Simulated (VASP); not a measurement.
**Cu2SnSe3 (space group Imm2): computed properties**

Method: PBEsol GGA, VASP's PBE PAW potentials (set 64) (plane waves; VASP).

For Cu$_{2}$SnSe$_{3}$, the space group comes out as Imm2 (44) and the cell is a = 4.051 Å, b = 12.020 Å, c = 5.614 Å, α = β = γ = 90.00°. The volume per atom is 22.78 Å³/atom and the band gap (over mesh and band path) is none (metal, semimetal or under 0.01 eV). The density comes out as 5.86 g/cm³.

```xyz
6
Lattice="-2.0254 6.0101 2.8070 2.0254 -6.0101 2.8070 2.0254 6.0101 -2.8070" Properties=species:S:1:pos:R:3 pbc="T T T"
Cu     2.0254    -3.9615     2.7525
Cu     2.0254     3.9615     2.7525
Sn     0.0000     6.0101     0.1069
Se     0.0000     8.1664     1.5061
Se     0.0000     3.8537     1.5061
Se     2.0254     6.0101    -1.6066
```

Unless said otherwise, spin-orbit coupling is left out, though it shifts the bands of the heavy elements here.

The structure comes from a computed database's Cu2SnSe3 entry (Imm2); how it stands against other phases isn't given here. It was relaxed first, which changed the volume by -6 %. Symmetry was kept, so distortions that lower it aren't found.
